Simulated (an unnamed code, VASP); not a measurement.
# Ba3Al4P20O59 in two plane-wave programs, part 3 of 3

One calculation is typed for both programs; each brings its own data sets. How far apart do they land? Of the first pair: The structure shown is frame 83 of the unnamed code's trajectory.

VASP 6.6.1 and the unnamed code.

So far. Step 6 (VASP: single point, LDA, pair 2): The run ends at a pressure of -1.44 GPa, with forces up to 4.9 eV/Å.

### 9. VASP: single point, LDA, pair 3

Level of this step: LDA; plane waves and PAW (P, Ba_sv, Al, O) (VASP).

The same cell, functional (in two slightly different forms) and mesh now go to VASP, with its own data sets.

Contents of INCAR:

```
SYSTEM = Ba3Al4P20O59
PREC = Accurate
ENCUT = 520
EDIFF = 1E-06
NELM = 120
ISMEAR = 0
SIGMA = 0.01
LREAL = Auto
ALGO = Normal
GGA = PW92
NBANDS = 312
LORBIT = 11
LWAVE = .FALSE.
LCHARG = .FALSE.
ISIF = 2
LASPH = .TRUE.
GGA_COMPAT = .FALSE.
EFERMI = MIDGAP
NCORE = 2
```

Contents of POSCAR:

```
Ba3Al4P20O59
1.0
   10.7714100000      0.0000000000      0.0000000000
    0.0000000000     10.7714100000      0.0000000000
    0.0000000000      0.0000000000     10.7714100000
P Ba Al O
20 3 4 59
Direct
    0.0854577070      0.6825754474      0.2411383468
    0.8323330000      0.1031526977      0.7796193813
    0.2348160547      0.9742178601      0.4377607017
    0.1532854102      0.2064168015      0.0179549381
    0.1996210338      0.9679429156      0.8773688867
    0.0028501375      0.3312472555      0.4544437543
    0.6414387717      0.0489815168      0.1585771965
    0.4806705900      0.7263487324      0.9318928534
    0.7791273380      0.8437428340      0.5531959140
    0.4871599911      0.5352409759      0.4677567746
    0.4997860076      0.5434850219      0.7328102820
    0.4512408311      0.1124086819      0.5488139436
    0.8648635601      0.9491515038      0.0103412645
    0.8574457754      0.3413852040      0.6652053909
    0.2050799292      0.5300048926      0.4601811648
    0.6281164676      0.3219262845      0.1515957521
    0.7905464558      0.0414059069      0.3869595531
    0.3561557865      0.3326212631      0.0986871728
    0.4146160995      0.2642736652      0.7774748153
    0.2127947966      0.7440251555      0.0060066417
    0.7736591588      0.5718749913      0.9131952084
    0.1762907549      0.4530418952      0.7976671578
    0.7705862092      0.5652184811      0.3106742757
    0.5930328527      0.9249671120      0.7417041966
    0.0338488647      0.9406475104      0.6425342643
    0.0373488708      0.0655345957      0.2481383589
    0.6449016424      0.2871304685      0.4466917516
    0.2817551277      0.2502086542      0.7974072104
    0.1259352304      0.9824804738      0.5297449452
    0.7840756224      0.1823159642      0.3926041252
    0.5787914488      0.6646483608      0.0016525227
    0.3241172697      0.0821248100      0.4949491292
    0.3186398067      0.8667481787      0.4214861378
    0.5282873830      0.8474099491      0.8725227245
    0.1741369050      0.8811381240      0.0009831582
    0.1671368929      0.5735182302      0.3220284067
    0.4628920448      0.5981389623      0.6016204007
    0.1376328633      0.0947415427      0.9212257263
    0.9149127180      0.8462030505      0.5916959804
    0.7005860885      0.1905135911      0.1300943888
    0.4985883928      0.2873254291      0.1069033673
    0.6906616682      0.4261559072      0.0903131531
    0.5406441682      0.1520877954      0.4517050228
    0.3318042856      0.9653248739      0.8452003962
    0.3224461793      0.3701001076      0.2246966739
    0.1411050178      0.4000311937      0.4621586218
    0.3464913136      0.4955618624      0.4371108332
    0.1859737954      0.0321582783      0.3142114171
    0.7354468914      0.9860268990      0.5090698432
    0.5501415321      0.4173548310      0.4997395884
    0.0787176424      0.1696713801      0.1284882852
    0.5128390805      0.0212961906      0.1350519570
    0.0939152813      0.3164209700      0.9614804376
    0.4893695440      0.0006210886      0.6228061136
    0.6803658945      0.0059314426      0.2948453359
    0.3554502150      0.4241041795      0.9922377850
    0.4187288387      0.4268057757      0.7582015725
    0.4241227472      0.6511310961      0.8162998159
    0.7379720946      0.3150655300      0.5911853694
    0.1070704764      0.9186448199      0.7821910038
    0.8753078752      0.0701022429      0.9163517125
    0.9827682727      0.2981039622      0.5952888248
    0.9099551498      0.4235100140      0.4158879850
    0.4351240924      0.2336648591      0.6315050676
    0.0568068619      0.7862387561      0.3234209820
    0.0270530970      0.2170653610      0.3854462879
    0.8560810516      0.8294550110      0.9413530819
    0.6373167487      0.3424249936      0.2933135031
    0.9163888479      0.0073156625      0.3354435492
    0.5429558433      0.6175793141      0.3751319465
    0.2912246400      0.2155056766      0.0480809848
    0.3591173300      0.7470238344      0.0032307748
    0.7573103243      0.7632983983      0.4471652272
    0.7250397116      0.9712377488      0.0668529004
    0.6346430040      0.5379147205      0.7496975791
    0.8747044259      0.4640896596      0.7107611724
    0.1897708842      0.6947558398      0.1352840529
    0.5107780690      0.2148279566      0.8544656642
    0.6950807740      0.8289258324      0.6659666655
    0.1533225455      0.6671178611      0.9124710692
    0.9593080200      0.9594379937      0.1098277756
    0.8431486686      0.2479526821      0.7828037369
    0.9848757034      0.6099758527      0.1811740524
    0.7039282694      0.0539576527      0.7682745342
    0.1833836053      0.5986310056      0.5758484729
    0.9229989389      0.0512467727      0.6916643225
```

Contents of KPOINTS:

```
Automatic mesh
0
Gamma
1 1 1
0 0 0
```

PAW data sets: P, Ba_sv, Al and O (LDA family, release 64).

The run is started by

```
$ mpirun -np 8 vasp_gam
```

Output:

```text
[... set-up lines as in an earlier step ...]
 entering main loop
       N       E                     dE             d eps       ncg     rms          rms(c)
DAV:   1     0.472518336344E+04    0.47252E+04   -0.29692E+05   632   0.156E+03
DAV:   2    -0.363021381012E+03   -0.50882E+04   -0.49199E+04   768   0.382E+02
DAV:   3    -0.761389734456E+03   -0.39837E+03   -0.39564E+03   736   0.115E+02
DAV:   4    -0.772198597564E+03   -0.10809E+02   -0.10762E+02   816   0.184E+01
[...]
DAV:  17    -0.677802713779E+03    0.86733E-05   -0.15934E-04   784   0.402E-02    0.186E-02
DAV:  18    -0.677802718402E+03   -0.46236E-05   -0.69991E-05   712   0.174E-02    0.168E-02
DAV:  19    -0.677802718029E+03    0.37302E-06   -0.43959E-06   720   0.594E-03
   1 F= -.67780272E+03 E0= -.67780272E+03  d E =0.000000E+00
```

Parts of OUTCAR (step 9):

```text
  Total      -10.1083641    -11.0173157    -11.5743303     -4.1624308      4.5836675     -6.0296664
  in kB      -12.9590686    -14.1243576    -14.8384583     -5.3362963      5.8763278     -7.7301193
  external PRESSURE =     -13.9739615 kB  Pullay stress =       0.0000000 kB

 POSITION                                       TOTAL-FORCE (eV/Angst)
 -----------------------------------------------------------------------------------
      0.92050      7.35230      2.59740         0.177643     -2.344051      1.739398
      8.96540      1.11110      8.39760        -0.079030     -1.474034      2.376895
      2.52930     10.49370      4.71530         0.967002     -0.524347     -2.314226
      1.65110      2.22340      0.19340        -2.889292     -0.044547     -0.901003
      2.15020     10.42611      9.45050         0.082888      0.257815     -0.167235
[...]
2.29210      8.01420      0.06470         0.207350     -0.902540     -0.177183
      8.33340      6.15990      9.83640         1.948190      0.669782      1.313218
      1.89890      4.87990      8.59200        -0.502481      1.217254      0.107552
      8.30030      6.08820      3.34640         0.182413      1.040120     -0.702943
      6.38780      9.96320      7.98920        -1.203075      2.010607      0.049208
      0.36460     10.13210      6.92100        -1.302703     -0.286363      1.162853
      0.40230      0.70590      2.67280         1.738107      0.503722     -0.071597
      6.94650      3.09280      4.81150         0.698938     -1.318146      0.645144
[...]
-----------------------------------------------------------------------------------
    total drift:                               -0.028274      0.003696     -0.021777

  FREE ENERGIE OF THE ION-ELECTRON SYSTEM (eV)
  ---------------------------------------------------
  free  energy   TOTEN  =      -677.8027180294 eV

  energy  without entropy=     -677.8027180294  energy(sigma->0) =     -677.80271803

[... 1 part as in an earlier step ...]

[... 2 further parts left out ...]
[key lines of the parts left out:]
E-fermi :   3.0386
```

The run ends at a pressure of -1.40 GPa, with forces up to 5.0 eV/Å.

### 10. Side by side

Forces on 10 of the 86 atoms, those with the largest forces and the largest differences (eV/Å; atoms numbered as in POSCAR):

```
atom         unnamed x, y, z            VASP x, y, z
  P4  -2.805, -0.052, -0.951  -2.889, -0.045, -0.901
  P6    2.820, 0.278, -2.067    2.809, 0.232, -2.147
 P14  -2.590, -3.116, -2.197  -2.577, -2.827, -2.057
 P15   -0.162, 0.425, -2.996   -0.116, 0.363, -2.970
 P17   -0.472, 3.413, -1.439   -0.436, 3.391, -1.468
 P18     1.067, 5.006, 0.264     1.113, 4.870, 0.278
Ba21     1.589, 0.625, 1.133     1.948, 0.670, 1.313
 O63    -0.589, 0.467, 0.140    -0.325, 0.198, 0.309
 O75  -0.685, -0.245, -0.224  -1.098, -0.284, -0.463
 O76     0.883, 3.113, 1.882     0.867, 2.762, 1.713
```

The forces differ by 107 meV/Å r.m.s., which is 10.2 % of the r.m.s. force of 1.046 eV/Å (both taken over all components).

### 11. Results

```
r.m.s. force difference (single point, LDA, pair 1) : 9.2 % of the r.m.s. force
r.m.s. force difference (single point, LDA, pair 2) : 9.5 % of the r.m.s. force
r.m.s. force difference (single point, LDA, pair 3) : 10 % of the r.m.s. force
```

What this shows: The r.m.s. force difference is 10 % of the r.m.s. force (single point, LDA, pair 3), beyond the 3 % picked in this series as the mark of a large difference. What causes the difference of the single point, LDA, pair 1 pair stays open here. What causes the difference of the single point, LDA, pair 2 pair stays open here. What causes the difference of the single point, LDA, pair 3 pair stays open here. How closely two codes agree says nothing of how well the functional describes the real material.

[Lines on the potential files, build, host, timing and source positions are cut from VASP's logs without a mark.]

[Logs are printed without paths, hosts, clocks, repeated set-up lines and the standing remarks that a program may print on its own settings, such as how far it seeks lower states.]

[Hosts, paths, dates, database ids (printed as entryN), source tags and the programs' standing remarks are cut or masked in the printed files.]

[VASP runs that did not converge can be left out without a line of their own.]
